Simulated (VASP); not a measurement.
Calculation: PBE GGA, VASP's PBE PAW potentials (set 64) (plane waves; VASP).

Input for VASP

File KPOINTS:
```
Automatic mesh
0
gamma
 1 1 1
0 0 0
```

**POSCAR**
```
Al31GaAs32
1
   11.4648462108     0.0000000000     0.0000000000
    0.0000000000    11.4648462108    -0.0000000000
   -0.0000000000    -0.0000000000    11.4648462108
Al As Ga
31 32 1
Direct
  0.5000000000   0.0000000000   0.0000000000
  0.7500000000   0.2500000000   0.0000000000
  0.7500000000   0.0000000000   0.2500000000
  0.0000000000   0.0000000000   0.0000000000
  0.2500000000   0.2500000000   0.0000000000
  0.5000000000   0.5000000000   0.0000000000
  0.7500000000   0.7500000000   0.0000000000
  0.2500000000   0.0000000000   0.2500000000
  0.5000000000   0.2500000000   0.2500000000
  0.7500000000   0.5000000000   0.2500000000
  0.5000000000   0.0000000000   0.5000000000
  0.7500000000   0.2500000000   0.5000000000
  0.7500000000   0.0000000000   0.7500000000
  0.0000000000   0.5000000000   0.0000000000
  0.2500000000   0.7500000000   0.0000000000
  0.0000000000   0.2500000000   0.2500000000
  0.2500000000   0.5000000000   0.2500000000
  0.5000000000   0.7500000000   0.2500000000
  0.0000000000   0.0000000000   0.5000000000
  0.2500000000   0.2500000000   0.5000000000
  0.7500000000   0.7500000000   0.5000000000
  0.2500000000   0.0000000000   0.7500000000
  0.5000000000   0.2500000000   0.7500000000
  0.7500000000   0.5000000000   0.7500000000
  0.0000000000   0.7500000000   0.2500000000
  0.0000000000   0.5000000000   0.5000000000
  0.2500000000   0.7500000000   0.5000000000
  0.0000000000   0.2500000000   0.7500000000
  0.2500000000   0.5000000000   0.7500000000
  0.5000000000   0.7500000000   0.7500000000
  0.0000000000   0.7500000000   0.7500000000
  0.6250000000   0.1250000000   0.1250000000
  0.8750000000   0.3750000000   0.1250000000
  0.8750000000   0.1250000000   0.3750000000
  0.1250000000   0.1250000000   0.1250000000
  0.3750000000   0.3750000000   0.1250000000
  0.6250000000   0.6250000000   0.1250000000
  0.8750000000   0.8750000000   0.1250000000
  0.3750000000   0.1250000000   0.3750000000
  0.6254120000   0.3791280000   0.3785100000
  0.8750000000   0.6250000000   0.3750000000
  0.6250000000   0.1250000000   0.6250000000
  0.8750000000   0.3750000000   0.6250000000
  0.8750000000   0.1250000000   0.8750000000
  0.1250000000   0.6250000000   0.1250000000
  0.3750000000   0.8750000000   0.1250000000
  0.1250000000   0.3750000000   0.3750000000
  0.3759340000   0.6266860000   0.3753560000
  0.6250000000   0.8750000000   0.3750000000
  0.1250000000   0.1250000000   0.6250000000
  0.3760720000   0.3791380000   0.6264630000
  0.6228980000   0.6213820000   0.6265360000
  0.8750000000   0.8750000000   0.6250000000
  0.3750000000   0.1250000000   0.8750000000
  0.6250000000   0.3750000000   0.8750000000
  0.8750000000   0.6250000000   0.8750000000
  0.1250000000   0.8750000000   0.3750000000
  0.1250000000   0.6250000000   0.6250000000
  0.3750000000   0.8750000000   0.6250000000
  0.1250000000   0.3750000000   0.8750000000
  0.3750000000   0.6250000000   0.8750000000
  0.6250000000   0.8750000000   0.8750000000
  0.1250000000   0.8750000000   0.8750000000
  0.4995310000   0.4975660000   0.5034070000
```

INCAR:
```
ALGO = Fast
EDIFF = 1E-5
EDIFFG = -0.03
ENCUT = 400
GGA = PE
IBRION = 2
ISIF = 2
ISMEAR = 0
ISYM = 0
LASPH = .TRUE.
LCHARG = .FALSE.
LMAXMIX = 4
LREAL = Auto
LWAVE = .FALSE.
NELECT = 258.0
NELM = 100
NELMIN = 4
NSW = 60
PREC = Normal
SIGMA = 0.05
SYSTEM = Al31GaAs32
```

POTCAR, in this order: Al As Ga (PBE.64 set). Program: vasp_gam.

Output

**OUTCAR**
```
 ion  position               nearest neighbor table
   1  0.500  0.000  0.000-  32 2.48  46 2.48  54 2.48  62 2.48
   2  0.750  0.250  0.000-  32 2.48  33 2.48  44 2.48  55 2.48
   3  0.750  0.000  0.250-  32 2.48  34 2.48  38 2.48  49 2.48
   4  0.000  0.000  0.000-  35 2.48  38 2.48  44 2.48  63 2.48
   5  0.250  0.250  0.000-  35 2.48  36 2.48  54 2.48  60 2.48
   6  0.500  0.500  0.000-  36 2.48  37 2.48  55 2.48  61 2.48
   7  0.750  0.750  0.000-  37 2.48  38 2.48  56 2.48  62 2.48
   8  0.250  0.000  0.250-  35 2.48  39 2.48  46 2.48  57 2.48
   9  0.500  0.250  0.250-  32 2.48  36 2.48  39 2.48  40 2.54
  10  0.750  0.500  0.250-  40 2.48  37 2.48  33 2.48  41 2.48
  11  0.500  0.000  0.500-  39 2.48  42 2.48  49 2.48  59 2.48
  12  0.750  0.250  0.500-  34 2.48  42 2.48  43 2.48  40 2.48
  13  0.750  0.000  0.750-  42 2.48  44 2.48  53 2.48  62 2.48
  14  0.000  0.500  0.000-  33 2.48  45 2.48  56 2.48  60 2.48
  15  0.250  0.750  0.000-  45 2.48  46 2.48  61 2.48  63 2.48
  16  0.000  0.250  0.250-  33 2.48  34 2.48  35 2.48  47 2.48
  17  0.250  0.500  0.250-  36 2.48  45 2.48  47 2.48  48 2.50
  18  0.500  0.750  0.250-  48 2.47  46 2.48  37 2.48  49 2.48
  19  0.000  0.000  0.500-  34 2.48  50 2.48  53 2.48  57 2.48
  20  0.250  0.250  0.500-  39 2.48  47 2.48  50 2.48  51 2.53
  21  0.750  0.750  0.500-  41 2.48  49 2.48  53 2.48  52 2.53
  22  0.250  0.000  0.750-  50 2.48  54 2.48  59 2.48  63 2.48
  23  0.500  0.250  0.750-  42 2.48  54 2.48  55 2.48  51 2.49
  24  0.750  0.500  0.750-  52 2.46  43 2.48  55 2.48  56 2.48
  25  0.000  0.750  0.250-  38 2.48  41 2.48  45 2.48  57 2.48
  26  0.000  0.500  0.500-  41 2.48  43 2.48  47 2.48  58 2.48
  27  0.250  0.750  0.500-  48 2.47  57 2.48  58 2.48  59 2.48
  28  0.000  0.250  0.750-  43 2.48  44 2.48  50 2.48  60 2.48
  29  0.250  0.500  0.750-  51 2.45  58 2.48  60 2.48  61 2.48
  30  0.500  0.750  0.750-  59 2.48  61 2.48  62 2.48  52 2.48
  31  0.000  0.750  0.750-  53 2.48  56 2.48  58 2.48  63 2.48
  32  0.625  0.125  0.125-   1 2.48   2 2.48   3 2.48   9 2.48
  33  0.875  0.375  0.125-   2 2.48  10 2.48  14 2.48  16 2.48
  34  0.875  0.125  0.375-   3 2.48  12 2.48  16 2.48  19 2.48
  35  0.125  0.125  0.125-   4 2.48   5 2.48   8 2.48  16 2.48
  36  0.375  0.375  0.125-   5 2.48   6 2.48   9 2.48  17 2.48
  37  0.625  0.625  0.125-   6 2.48   7 2.48  10 2.48  18 2.48
  38  0.875  0.875  0.125-   3 2.48   4 2.48   7 2.48  25 2.48
  39  0.375  0.125  0.375-   8 2.48   9 2.48  11 2.48  20 2.48
...
```

### OSZICAR
```
       N       E                     dE             d eps       ncg     rms          rms(c)
DAV:   1     0.135175071112E+04    0.13518E+04   -0.92609E+04   324   0.111E+03
DAV:   2    -0.128427756584E+03   -0.14802E+04   -0.14118E+04   430   0.198E+02
DAV:   3    -0.288361397713E+03   -0.15993E+03   -0.15795E+03   384   0.660E+01
DAV:   4    -0.293167761406E+03   -0.48064E+01   -0.47681E+01   376   0.127E+01
DAV:   5    -0.293280432549E+03   -0.11267E+00   -0.11152E+00   408   0.206E+00    0.186E+01
RMM:   6    -0.286132867610E+03    0.71476E+01   -0.12061E+01   324   0.468E+00    0.105E+01
RMM:   7    -0.285387720078E+03    0.74515E+00   -0.12431E+01   324   0.479E+00    0.352E+00
RMM:   8    -0.285299179076E+03    0.88541E-01   -0.94646E-01   324   0.196E+00    0.770E-01
RMM:   9    -0.285312672661E+03   -0.13494E-01   -0.98024E-02   327   0.686E-01    0.427E-01
RMM:  10    -0.285314979420E+03   -0.23068E-02   -0.12823E-02   335   0.237E-01    0.160E-01
RMM:  11    -0.285316160221E+03   -0.11808E-02   -0.38796E-03   327   0.146E-01    0.334E-02
RMM:  12    -0.285316251639E+03   -0.91418E-04   -0.10293E-03   331   0.697E-02    0.272E-02
RMM:  13    -0.285316257907E+03   -0.62676E-05   -0.17476E-04   329   0.319E-02    0.941E-03
RMM:  14    -0.285316265722E+03   -0.78154E-05   -0.55759E-05   261   0.167E-02
   1 F= -.28531627E+03 E0= -.28527783E+03  d E =-.285316E+03
       N       E                     dE             d eps       ncg     rms          rms(c)
DAV:   1    -0.285368842869E+03   -0.52585E-01   -0.21234E+00   360   0.254E+00    0.454E-01
RMM:   2    -0.285378870336E+03   -0.10027E-01   -0.12395E-01   324   0.598E-01    0.154E-01
RMM:   3    -0.285379904379E+03   -0.10340E-02   -0.17433E-02   332   0.240E-01    0.928E-02
RMM:   4    -0.285379998365E+03   -0.93986E-04   -0.32030E-03   332   0.101E-01    0.418E-02
RMM:   5    -0.285380055903E+03   -0.57538E-04   -0.66198E-04   350   0.482E-02    0.205E-02
RMM:   6    -0.285380064587E+03   -0.86846E-05   -0.12201E-04   322   0.219E-02    0.585E-03
RMM:   7    -0.285380066690E+03   -0.21024E-05   -0.24880E-05   209   0.105E-02
   2 F= -.28538007E+03 E0= -.28534165E+03  d E =-.638010E-01
       N       E                     dE             d eps       ncg     rms          rms(c)
DAV:   1    -0.285384630699E+03   -0.45661E-02   -0.50681E-01   360   0.125E+00    0.221E-01
RMM:   2    -0.285387056778E+03   -0.24261E-02   -0.29969E-02   324   0.296E-01    0.746E-02
RMM:   3    -0.285387307842E+03   -0.25106E-03   -0.41882E-03   332   0.119E-01    0.443E-02
RMM:   4    -0.285387331634E+03   -0.23792E-04   -0.77190E-04   331   0.501E-02    0.204E-02
RMM:   5    -0.285387344680E+03   -0.13046E-04   -0.15286E-04   330   0.239E-02    0.101E-02
RMM:   6    -0.285387346730E+03   -0.20505E-05   -0.28026E-05   211   0.111E-02
   3 F= -.28538735E+03 E0= -.28534894E+03  d E =-.710810E-01
       N       E                     dE             d eps       ncg     rms          rms(c)
DAV:   1    -0.285387368374E+03   -0.23694E-04   -0.21763E-03   376   0.821E-02    0.147E-02
RMM:   2    -0.285387377813E+03   -0.94391E-05   -0.11955E-04   305   0.191E-02    0.498E-03
RMM:   3    -0.285387378380E+03   -0.56635E-06   -0.14706E-05   195   0.728E-03    0.285E-03
RMM:   4    -0.285387378416E+03   -0.36367E-07   -0.24278E-06   155   0.282E-03
   4 F= -.28538738E+03 E0= -.28534897E+03  d E =-.711127E-01
       N       E                     dE             d eps       ncg     rms          rms(c)
DAV:   1    -0.285390667935E+03   -0.32896E-02   -0.11831E-01   344   0.649E-01    0.115E-01
RMM:   2    -0.285391290597E+03   -0.62266E-03   -0.81457E-03   324   0.159E-01    0.389E-02
RMM:   3    -0.285391390112E+03   -0.99514E-04   -0.13393E-03   333   0.670E-02    0.276E-02
RMM:   4    -0.285391397543E+03   -0.74313E-05   -0.21108E-04   336   0.280E-02    0.142E-02
RMM:   5    -0.285391399965E+03   -0.24222E-05   -0.43995E-05   245   0.140E-02
   5 F= -.28539140E+03 E0= -.28535302E+03  d E =-.402155E-02
       N       E                     dE             d eps       ncg     rms          rms(c)
DAV:   1    -0.285391809283E+03   -0.41174E-03   -0.39151E-02   360   0.373E-01    0.667E-02
RMM:   2    -0.285392023247E+03   -0.21396E-03   -0.27678E-03   324   0.926E-02    0.228E-02
RMM:   3    -0.285392060094E+03   -0.36846E-04   -0.46729E-04   333   0.397E-02    0.167E-02
RMM:   4    -0.285392063041E+03   -0.29472E-05   -0.72832E-05   295   0.167E-02
   6 F= -.28539206E+03 E0= -.28535371E+03  d E =-.468462E-02
       N       E                     dE             d eps       ncg     rms          rms(c)
DAV:   1    -0.285392971671E+03   -0.91158E-03   -0.19417E-02   344   0.279E-01    0.532E-02
RMM:   2    -0.285393060643E+03   -0.88972E-04   -0.12785E-03   324   0.670E-02    0.195E-02
RMM:   3    -0.285393078679E+03   -0.18036E-04   -0.20986E-04   332   0.295E-02    0.134E-02
RMM:   4    -0.285393079912E+03   -0.12325E-05   -0.33503E-05   229   0.130E-02
   7 F= -.28539308E+03 E0= -.28535480E+03  d E =-.101687E-02
```

**OUTCAR**
```
------------------------ aborting loop because EDIFF is reached ----------------------------------------
  FORCE on cell =-STRESS in cart. coord.  units (eV):
  Direction    XX          YY          ZZ          XY          YZ          ZX
  --------------------------------------------------------------------------------------
  Total       15.7176745     15.7281050     15.7286212      0.0720599     -0.0017861      0.0094859
  in kB       16.7106819     16.7217714     16.7223202      0.0766125     -0.0018989      0.0100852
  external PRESSURE =      16.7182578 kB  Pullay stress =       0.0000000 kB
  volume of cell :     1506.97
      direct lattice vectors                 reciprocal lattice vectors
    11.464846211  0.000000000  0.000000000     0.087223150  0.000000000  0.000000000
     0.000000000 11.464846211  0.000000000     0.000000000  0.087223150  0.000000000
     0.000000000  0.000000000 11.464846211     0.000000000  0.000000000  0.087223150
  FREE ENERGIE OF THE ION-ELECTRON SYSTEM (eV)
  ---------------------------------------------------
  free  energy   TOTEN  =      -285.3930799116 eV

  energy  without entropy=     -285.3165172816  energy(sigma->0) =     -285.35479860

 reached required accuracy - stopping structural energy minimisation
```
(Selected blocks of OUTCAR.)

**CONTCAR**
```
Al31GaAs32
   1.00000000000000
    11.4648462107999993    0.0000000000000000    0.0000000000000000
     0.0000000000000000   11.4648462107999993    0.0000000000000000
     0.0000000000000000    0.0000000000000000   11.4648462107999993
  Al              As              Ga
    31    32     1
Direct
     0.5000239032535193    0.9999968450098656    0.0002218081259880
     0.7500305171184235    0.2499940847665556    0.0002915065523677
     0.7500065329877851    0.9998872163053381    0.2498870559989296
     0.9999982864606956    0.9998987963993268    0.0001505095936645
     0.2500951724846510    0.2501366331355264    0.0002627280163286
     0.4999581618697277    0.4998523061566478    0.0002396089758383
     0.7500045687192624    0.7501294829234053    0.0001710797320240
     0.2500769530552764    0.0000541924346865    0.2499484002583127
     0.5003631011344021    0.2506160965030448    0.2503514229931594
     0.7501917926389859    0.5002816454521133    0.2498764228330851
     0.4999702160273982    0.9999364943464584    0.5001065067419953
     0.7501540820426067    0.2500936023562317    0.5004358496433496
     0.7499970412481831    0.9999387833287424    0.7498361925340032
     0.9999571157086313    0.4998836868169578    0.0002583042792528
     0.2499140729762822    0.7501981079178522    0.0002986606350909
     0.0000630007710853    0.2501483719748896    0.2499165915998822
     0.2501527694649094    0.4999872971819078    0.2499896243121456
     0.5003056339074637    0.7503448108957683    0.2497525017564617
     0.9999321106071565    0.9999339250661454    0.5001866617422547
     0.2500822467168259    0.2502669979462372    0.5002860215373264
     0.7496634870469537    0.7497429116433677    0.5004734463339487
     0.2499943311560341    0.9999125986790911    0.7498658056444873
     0.5002383652140799    0.2499596853014339    0.7501605739386651
     0.7503972122561756    0.4993549486055998    0.7503714730484006
     0.0000048472324596    0.7501539725314310    0.2498743002682896
     0.0000099154901270    0.4998804569664396    0.5000902944520665
     0.2499213734870129    0.7503135131411758    0.5003065244032693
     0.0000578846267329    0.2500354164915632    0.7498798745847775
     0.2493627325048859    0.5006447249269503    0.7505887376897297
     0.4997281827181319    0.7503412817694027    0.7501910204039655
     0.9999611859461398    0.7501873500438672    0.7498401185683008
     0.6249534062392409    0.1251591869125913    0.1252413884726554
     0.8749457515721543    0.3750039564605989    0.1250974809936175
     0.8749750328059488    0.1250735767774938    0.3750032968811578
     0.1249881365873629    0.1249984459265636    0.1249936995208649
     0.3751377445781856    0.3750519579544437    0.1252122689799813
     0.6249837291240149    0.6250114179317572    0.1249383249121558
     0.8750223598036185    0.8750178242350509    0.1250024421308975
     0.3751197609138607    0.1252869321735848    0.3751056144046456
     0.6255615025118475    0.3751144181032863    0.3751294302353482
     0.8749832705106405    0.6251364791361208    0.3752217704186790
     0.6249552491283032    0.1250515570368740    0.6250123515225119
     0.8751519161970015    0.3749931363736413    0.6250401880588343
     0.8750187502512327    0.1250136105195974    0.8750292292389181
     0.1250613186353180    0.6250293012423658    0.1251217665980107
     0.3749402522107186    0.8750370358266368    0.1250555209082753
     0.1251484306102144    0.3750870040526303    0.3750863408953079
     0.3746743180572655    0.6257139430729294    0.3747040664003003
     0.6251013873138165    0.8749135519982568    0.3752130977325442
     0.1250704519507341    0.1250607423590833    0.6250091972638726
     0.3739895060539206    0.3745895706407260    0.6264369764711660
     0.6254796065636702    0.6252793814228227    0.6262609054047152
     0.8748239032152747    0.8748757172711700    0.6249785241764177
     0.3749872486572399    0.1250169681655032    0.8750250472964228
     0.6249797610047358    0.3749386940392690    0.8752061290747349
     0.8750679985006501    0.6250508651788157    0.8750678515649039
     0.1250203979110886    0.8750563379428451    0.3749689616508228
     0.1248664695475651    0.6251300297654880    0.6249228848645715
     0.3750458884976242    0.8750213813058854    0.6250365231841251
     0.1248857678058022    0.3749563692557693    0.8751765472207582
     0.3750476481665355    0.6251375065972032    0.8752663401759648
     0.6250219168032626    0.8750478031768714    0.8750480878325857
     0.1250042413801831    0.8750126724621653    0.8750288738483613
     0.4992170800189597    0.4999263876639307    0.5015212444685113
```

OUTCAR:
```
 val. band max:        3.5468290525   @ k =   0.0000   0.0000   0.0000

 cond. band min:       4.9786496147   @ k =   0.0000   0.0000   0.0000


 Fermi energy:         4.9684888302

 k-point     1 :       0.0000    0.0000    0.0000
  band No.  band energies     occupation
      1      -8.1410      2.00000
      2      -7.4348      2.00000
      3      -7.3918      2.00000
      4      -7.3914      2.00000
      5      -7.3899      2.00000
      6      -7.3874      2.00000
      7      -7.3860      2.00000
      8      -6.9148      2.00000
      9      -6.8653      2.00000
     10      -6.8639      2.00000
     11      -6.8628      2.00000
     12      -6.8589      2.00000
     13      -6.8587      2.00000
     14      -6.8579      2.00000
     15      -6.8567      2.00000
     16      -6.8554      2.00000
     17      -6.8527      2.00000
     18      -6.8512      2.00000
     19      -6.8502      2.00000
     20      -6.7963      2.00000
     21      -6.7877      2.00000
     22      -6.7835      2.00000
     23      -6.7785      2.00000
     24      -6.2707      2.00000
     25      -6.2651      2.00000
     26      -6.2604      2.00000
     27      -6.2408      2.00000
     28      -6.2398      2.00000
     29      -6.2368      2.00000
     30      -6.2360      2.00000
     31      -6.2331      2.00000
     32      -6.2303      2.00000
     33      -2.1733      2.00000
     34      -1.9009      2.00000
     35      -1.8992      2.00000
     36      -1.8972      2.00000
     37      -1.8479      2.00000
     38      -1.7889      2.00000
     39      -1.7886      2.00000
     40      -1.6211      2.00000
     41      -1.4789      2.00000
     42      -1.4782      2.00000
     43      -1.4781      2.00000
     44      -1.4766      2.00000
     45      -1.4760      2.00000
     46      -1.0979      2.00000
     47      -0.9463      2.00000
     48      -0.9460      2.00000
     49      -0.9451      2.00000
     50      -0.9435      2.00000
     51      -0.9431      2.00000
...
```

The cell is charged, with a uniform compensating background, and its energy and pressure are not corrected for this. Ga has as many valence electrons as the Al it replaces, so the two extra electrons go into the conduction band, where the smearing spreads them over three nearly degenerate levels. This is not a charge state bound to the defect. The supercell is sampled at Γ alone, which is coarse: total energies, pressure and levels can be off, energies of defects by several tenths of an eV.

The cell is a supercell with a defect, built from AlAs (zinc blende): Ga_Al, charge -2. The run is not spin-polarised, so no state with unpaired spins was tried.
